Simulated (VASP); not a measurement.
# ZnAg in VASP: a series of runs

Runs on ZnAg. Level: PBE. Tasks: single point.

Everything below comes from runs of VASP 6.6.1. Logs are shortened: lines on timing, memory, paths and dates and some standing lists are left out, and cuts for length are marked.

## 1. The structure

The cell holds a slab with vacuum, 6 atoms: a = 3.017 Å, b = 3.095 Å, c = 19.652 Å, α = 90.00°, β = 90.00°, γ = 89.66°.

The cell was built by a generator and needn't be a form met in nature.

## 2. Single point, PBE

Contents of INCAR:

```
SYSTEM = ZnAg
  ALGO = Normal
  EDIFF = 1E-7
  ENCUT = 520
  GGA = PE
  ISIF = 2
  ISMEAR = -1
  LASPH = .TRUE.
  LCHARG = .FALSE.
  LREAL = .FALSE.
  LWAVE = .FALSE.
  NBANDS = 44
  NELM = 100
  PREC = Accurate
  SIGMA = 0.1
```

Contents of KPOINTS:

```
k-points
0
G
  5 5 1
  0 0 0
```

Contents of POSCAR:

```
ZnAg
1.0
   -3.0165140000      0.0000000000      0.0000000000
   -0.0184300000      3.0949690000      0.0000000000
    0.0000000000      0.0000000000    -19.6516030000
Zn Ag
3 3
Direct
    0.3436373114      0.4808594206      0.9523305045
    0.5087241465      0.3425116697      0.8075181450
    0.5166910269      0.2814044341      0.6690159576
    0.0208320611      0.9273899028      0.8811201814
    0.0184272210      0.8560515469      0.7292654447
    0.9597371365      0.7998096265      0.5756745137
```

Potentials or basis: VASP PAW PBE potentials, release 64 (Zn, Ag).

On the command line:

```console
$ cat potpaw_PBE.64/Zn/POTCAR potpaw_PBE.64/Ag/POTCAR > POTCAR
$ mpirun -np 1 vasp_std > vasp.out
```

OUTCAR:

```text
SYSTEM = ZnAg
   EDIFF = 1E-7
   ENCUT = 520
   GGA = PE
   ISIF = 2
   ISMEAR = -1
   LASPH = .TRUE.
   LREAL = .FALSE.
   NELM = 100
   PREC = Accurate

 ion  position               nearest neighbor table
   1  0.344  0.481  0.952-   4 2.19   4 2.42   4 2.84   2 2.92   4 3.00
   2  0.509  0.343  0.808-   4 2.44   4 2.47   5 2.62   5 2.64   5 2.66   5 2.70   3 2.73   4 2.74
                             4 2.79   1 2.92
   3  0.517  0.281  0.669-   5 2.32   5 2.33   5 2.61   5 2.62   6 2.71   2 2.73   6 2.78   6 2.90
                             6 2.95
   4  0.021  0.927  0.881-   1 2.19   1 2.42   2 2.44   2 2.47   2 2.74   2 2.79   1 2.84   5 2.99
                             1 3.00
   5  0.018  0.856  0.729-   3 2.32   3 2.33   3 2.61   2 2.62   3 2.62   2 2.64   2 2.66   2 2.70
                             4 2.99   6 3.03
   6  0.960  0.800  0.576-   3 2.71   3 2.78   3 2.90   3 2.95   5 3.03

  LATTYP: Found a simple monoclinic cell.
 ALAT       =     3.0165140000
 B/A-ratio  =     6.5146732288
 C/A-ratio  =     1.0260266895
 COS(beta)  =    -0.0059547198

  Lattice vectors:

 A1 = (  -3.0165140000,   0.0000000000,   0.0000000000)
 A2 = (   0.0000000000,   0.0000000000, -19.6516030000)
 A3 = (   0.0184300000,  -3.0949690000,   0.0000000000)

Analysis of symmetry for initial positions (statically):
=====================================================================
 Subroutine PRICEL returns:
 Original cell was already a primitive cell.

 Routine SETGRP: Setting up the symmetry group for a
 simple monoclinic supercell.

 Subroutine GETGRP returns: Found  1 space group operations
 (whereof  1 operations were pure point group operations)
 out of a pool of  4 trial point group operations.

The static configuration has the point symmetry C_1 .

Analysis of symmetry for dynamics (positions and initial velocities):
=====================================================================
 Subroutine PRICEL returns:
 Original cell was already a primitive cell.

 Routine SETGRP: Setting up the symmetry group for a
 simple monoclinic supercell.

 Subroutine GETGRP returns: Found  1 space group operations
 (whereof  1 operations were pure point group operations)
 out of a pool of  4 trial point group operations.

The dynamic configuration has the point symmetry C_1 .

 Subroutine INISYM returns: Found  1 space group operations
 (whereof  1 operations are pure point group operations),
 and found     1 'primitive' translations

----------------------------------------------------------------------------------------

                                     Primitive cell

  volume of cell :     183.4677

  direct lattice vectors                    reciprocal lattice vectors
    -3.016514000  0.000000000  0.000000000    -0.331508490 -0.001974075  0.000000000
    -0.018430000  3.094969000  0.000000000     0.000000000  0.323105013  0.000000000
     0.000000000  0.000000000-19.651603000     0.000000000  0.000000000 -0.050886434

  length of vectors
     3.016514000  3.095023873 19.651603000     0.331514367  0.323105013  0.050886434

  position of ions in fractional coordinates (direct lattice)
     0.343637311  0.480859421  0.952330504
     0.508724147  0.342511670  0.807518145
     0.516691027  0.281404434  0.669015958
     0.020832061  0.927389903  0.881120181
     0.018427221  0.856051547  0.729265445
     0.959737137  0.799809626  0.575674514

  ion indices of the primitive-cell ions
   primitive index   ion index
                 1           1
                 2           2
                 3           3
                 4           4
                 5           5
                 6           6

----------------------------------------------------------------------------------------

 KPOINTS: k-points

Automatic generation of k-mesh.
 Grid dimensions read from file:
 generate k-points for:    5    5    1

 Generating k-lattice:

  Cartesian coordinates                     Fractional coordinates (reciprocal lattice)
    -0.066301698 -0.000394815  0.000000000     0.200000000  0.000000000  0.000000000
     0.000000000  0.064621003  0.000000000     0.000000000  0.200000000  0.000000000
     0.000000000  0.000000000 -0.050886434     0.000000000  0.000000000  1.000000000

  Length of vectors
     0.066302873  0.064621003  0.050886434

  Shift w.r.t. Gamma in fractional coordinates (k-lattice)
     0.000000000  0.000000000  0.000000000

 Subroutine IBZKPT returns following result:
 ===========================================

 Found     13 irreducible k-points:

 Following reciprocal coordinates:
            Coordinates               Weight
  0.000000  0.000000  0.000000      1.000000
  0.200000  0.000000  0.000000      2.000000
  0.400000  0.000000  0.000000      2.000000
  0.000000  0.200000  0.000000      2.000000
  0.200000  0.200000  0.000000      2.000000
  0.400000  0.200000  0.000000      2.000000
 -0.400000  0.200000  0.000000      2.000000
 -0.200000  0.200000  0.000000      2.000000
  0.000000  0.400000  0.000000      2.000000
  0.200000  0.400000  0.000000      2.000000
  0.400000  0.400000  0.000000      2.000000
 -0.400000  0.400000  0.000000      2.000000
 -0.200000  0.400000  0.000000      2.000000
   k-points           NKPTS =     13   k-points in BZ     NKDIM =     13   number of bands    NBANDS=     44
   number of dos      NEDOS =    301   number of ions     NIONS =      6
   total plane-waves  NPLWV =  86400
   dimension x,y,z NGX =    24 NGY =   24 NGZ =  150
   dimension x,y,z NGXF=    48 NGYF=   48 NGZF=  300
   ions per type =               3   3
   NGX,Y,Z   is equivalent  to a cutoff of  13.23, 12.89, 12.69 a.u.
   NGXF,Y,Z  is equivalent  to a cutoff of  26.45, 25.78, 25.38 a.u.
 SYSTEM =  ZnAg
   PREC   = accura    normal or accurate (medium, high low for compatibility)
   ISTART =      0    job   : 0-new  1-cont  2-samecut
   ICHARG =      2    charge: 1-file 2-atom 10-const
   ISPIN  =      1    spin polarized calculation?
   LNONCOLLINEAR =      F non collinear calculations
   LSORBIT =      F    spin-orbit coupling
   LASPH  =      T    aspherical Exc in radial PAW
   ENCUT  =  520.0 eV  38.22 Ry    6.18 a.u.   5.61  5.75 36.54*2*pi/ulx,y,z
   NELM   =    100;   NELMIN=  2; NELMDL= -5     # of ELM steps
   EDIFF  = 0.1E-06   stopping-criterion for ELM
   LREAL  =      F    real-space projection
   EDIFFG = 0.1E-05   stopping-criterion for IOM
   NSW    =      0    number of steps for IOM
   IBRION =     -1    ionic relax: 0-MD 1-quasi-New 2-CG
   NFREE  =      0    steps in history (QN), initial steepest desc. (CG)
   ISIF   =      2    stress and relaxation
   ISYM   =      2    0-nonsym 1-usesym 2-fastsym
   POTIM  = 0.5000    time-step for ionic-motion
   TEBEG  =    0.0;   TEEND  =   0.0 temperature during run
   PSTRESS=    0.0 pullay stress
   NELECT =      69.0000    total number of electrons
   NUPDOWN=      -1.0000    fix difference up-down
   EMIN   =  10.00;   EMAX   =-10.00  energy-range for DOS
   EFERMI =   0.00;   METHOD = LEGACY
   ISMEAR =    -1;   SIGMA  =   0.10  broadening in eV -4-tet -1-fermi 0-gaus
   EFERMI_NEDOS =   21; number of points for ismear=-14 and -15
   IALGO  =     38    algorithm
   IMIX   =      4    mixing-type and parameters
     AMIX     =   0.40;   BMIX     =  1.00
     AMIX_MAG =   1.60;   BMIX_MAG =  1.00
  volume/ion in A,a.u.               =      30.58       206.35
  Fermi-wavevector in a.u.,A,eV,Ry     =   1.181693  2.233076 18.999152  1.396398
  Thomas-Fermi vector in A             =   2.317962
   LORBIT       =      0    0 simple, 1 ext, 2 COOP (PROOUT), +10 PAW based schemes
   GGA     = PE    functional components
   LHFCALC =     F    Hartree Fock is set to
   AEXX    =    0.0000 exact exchange contribution
   IVDW    =     0    specifies the selected vdW correction
   LEPSILON=     F    determine dielectric tensor
   LRPA    =     F    only Hartree local field effects (RPA)
 non-spin polarized calculation
  energy-cutoff  :      520.00
  volume of cell :      183.47
 maximum number of plane-waves:      4969
   NGX = 11   NGY = 11   NGZ = 73

 number of electron      68.9999995 magnetization

 Free energy of the ion-electron system (eV)
  ---------------------------------------------------
  ext. energy  EPLUGINS =         0.00000000
  ---------------------------------------------------
  free energy    TOTEN  =        -8.52951035 eV

  energy without entropy =       -8.46542541  energy(sigma->0) =       -8.49746788

 E-fermi :   1.4313     XC(G=0):  -6.8403

 val. band max:        1.4256204833   @ k =   0.4000   0.2000   0.0000
 cond. band min:       1.4611299402   @ k =   0.0000   0.2000   0.0000
 fundamental gap:      0.0355094570
 Fermi energy:         1.4312632202

 k-point     1 :       0.0000    0.0000    0.0000
  band No.  band energies     occupation
      1      -8.9434      2.00000
      2      -7.5666      2.00000
      3      -7.3341      2.00000
      4      -7.2119      2.00000
      5      -6.9685      2.00000
      6      -6.7905      2.00000
[... 36 lines left out ...]
     43       8.9007      0.00000
     44       9.8988      0.00000

 k-point     2 :       0.2000    0.0000    0.0000
  band No.  band energies     occupation
      1      -8.2807      2.00000
      2      -7.3148      2.00000
      3      -7.1411      2.00000
      4      -7.0727      2.00000
      5      -6.9982      2.00000
      6      -6.8201      2.00000
[... 36 lines left out ...]
     43       8.1064      0.00000
     44       9.1810      0.00000

 k-point     3 :       0.4000    0.0000    0.0000
  band No.  band energies     occupation
      1      -7.3656      2.00000
      2      -7.3071      2.00000
      3      -7.0592      2.00000
      4      -6.9937      2.00000
      5      -6.8767      2.00000
      6      -6.8657      2.00000
[... 459 lines left out ...]
     43       7.1857      0.00000
     44       7.3687      0.00000

 k-point    13 :      -0.2000    0.4000    0.0000
  band No.  band energies     occupation
      1      -7.1927      2.00000
      2      -7.1243      2.00000
      3      -6.9900      2.00000
      4      -6.8969      2.00000
      5      -6.8088      2.00000
      6      -6.7364      2.00000
[... 36 lines left out ...]
     43       8.0694      0.00000
     44       8.1613      0.00000

------------------------ aborting loop because EDIFF is reached ----------------------------------------

  FORCE on cell =-STRESS in cart. coord.  units (eV):
  Direction    XX          YY          ZZ          XY          YZ          ZX
  --------------------------------------------------------------------------------------
  -------------------------------------------------------------------------------------
  Total       12.0224164     13.2119741     11.9928596      1.6323834      5.6701722      2.7623476
  in kB      104.9887382    115.3768464    104.7306261     14.2551934     49.5161872     24.1228866
  external PRESSURE =     108.3654036 kB  Pullay stress =       0.0000000 kB

 VOLUME and BASIS-vectors are now :
 -----------------------------------------------------------------------------
  energy-cutoff  :      520.00
  volume of cell :      183.47
      direct lattice vectors                 reciprocal lattice vectors
    -3.016514000  0.000000000  0.000000000    -0.331508490 -0.001974075  0.000000000
    -0.018430000  3.094969000  0.000000000     0.000000000  0.323105013  0.000000000
     0.000000000  0.000000000-19.651603000     0.000000000  0.000000000 -0.050886434

 POSITION                                       TOTAL-FORCE (eV/Angst)
 -----------------------------------------------------------------------------------
     -1.04545      1.48825    -18.71482        -2.242164     -1.602464     -2.931152
     -1.54089      1.06006    -15.86903        -0.225144      1.111489      0.560439
     -1.56379      0.87094    -13.14724         0.174437      1.947360      2.938753
     -0.07993      2.87024    -17.31542         2.378940      0.582055      1.141415
     -0.07136      2.64945    -14.33124         0.086709     -1.966874     -1.695141
     -2.90980      2.47539    -11.31293        -0.172778     -0.071567     -0.014315
 -----------------------------------------------------------------------------------
    total drift:                               -0.000446      0.000993      0.000666

  FREE ENERGIE OF THE ION-ELECTRON SYSTEM (eV)
  ---------------------------------------------------
  free  energy   TOTEN  =        -8.5295103470 eV

  energy  without entropy=       -8.4654254116  energy(sigma->0) =       -8.49746788
```

Wall time 2.2 min (1 thread of Intel Xeon Platinum 8259CL at 2.50GHz (Skylake/Cascade Lake), shared host); peak memory 0.31 GiB.

What came out:

* Free energy: -8.5295 eV
* Largest force: 4.023 eV/Å
* Band gap on the k mesh: none (metal or under the smearing width)

Forces in eV/Å, atoms in the order of the input:
```
Zn  -2.242 -1.602 -2.931
Zn  -0.225  1.111  0.560
Zn   0.174  1.947  2.939
Ag   2.379  0.582  1.141
Ag   0.087 -1.967 -1.695
Ag  -0.173 -0.072 -0.014
```

Caveat: the k mesh is coarse (spacing up to 0.42 Å⁻¹), so the values aren't converged.

(Continued in part 2 of 2.)
